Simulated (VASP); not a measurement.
```yaml
crystal:
  lattice:
    - [0.00000, 1.99014, 1.99014]
    - [1.99014, 0.00000, 1.99014]
    - [1.99014, 1.99014, 0.00000]
  atoms:
    - { symbol: Al, position: [0.00000, 0.00000, 0.00000] }
```

Method: LDA (Ceperley-Alder, Perdew-Zunger), VASP's LDA PAW potentials (set 64) (plane waves; VASP 6.6.1). Numerical set-up: 480 eV cut-off, 18×18×18 Γ-centred mesh, first-order Methfessel-Paxton smearing of 0.10 eV, potentials Al.

Each row applies one change to this cell, which was relaxed at other settings and keeps the small stress of the first row; at a fixed cut-off the stress holds a Pulay part, so it need not integrate to ΔE exactly. Stress is in GPa, positive when the cell is compressed.

```tsv
change	ΔE (meV/atom)	σxx	σyy	σzz	largest shear component, with its sign (GPa)	largest force (eV/Å)
none	0.0	0.27	0.27	0.27	0.00	0.000
isotropic strain of +0.5 %	0.5	-0.91	-0.91	-0.91	0.00	0.000
isotropic strain of -0.5 %	1.3	1.56	1.56	1.56	0.00	0.000
isotropic strain of +1.0 %	2.7	-2.02	-2.02	-2.02	0.00	0.000
isotropic strain of -1.0 %	4.5	2.96	2.96	2.96	0.00	0.000
isotropic strain of +1.5 %	6.5	-3.06	-3.06	-3.06	0.00	0.000
isotropic strain of -1.5 %	9.9	4.48	4.48	4.48	0.00	0.000
isotropic strain of +2.0 %	11.9	-4.06	-4.06	-4.06	0.00	0.000
isotropic strain of -2.0 %	?	?	?	?	?	?
isotropic strain of +2.5 %	?	?	?	?	?	?
isotropic strain of -2.5 %	27.2	7.86	7.86	7.86	0.00	0.000
isotropic strain of +3.0 %	27.3	-5.87	-5.87	-5.87	0.00	0.000
isotropic strain of -3.0 %	39.5	9.74	9.74	9.74	0.00	0.000
```

Complete the blanks.

- isotropic strain of -2.0 %, ΔE (meV/atom): 17.4
- isotropic strain of -2.0 %, σxx: 6.11
- isotropic strain of -2.0 %, σyy: 6.11
- isotropic strain of -2.0 %, σzz: 6.11
- isotropic strain of -2.0 %, largest shear component, with its sign (GPa): 0.00
- isotropic strain of -2.0 %, largest force (eV/Å): 0.000
- isotropic strain of +2.5 %, ΔE (meV/atom): 18.8
- isotropic strain of +2.5 %, σxx: -5.00
- isotropic strain of +2.5 %, σyy: -5.00
- isotropic strain of +2.5 %, σzz: -5.00
- isotropic strain of +2.5 %, largest shear component, with its sign (GPa): 0.00
- isotropic strain of +2.5 %, largest force (eV/Å): 0.000

Failed runs are left out, and for metals the shear rows, which the mesh's noise covers.

The compound is Al in the fcc structure.
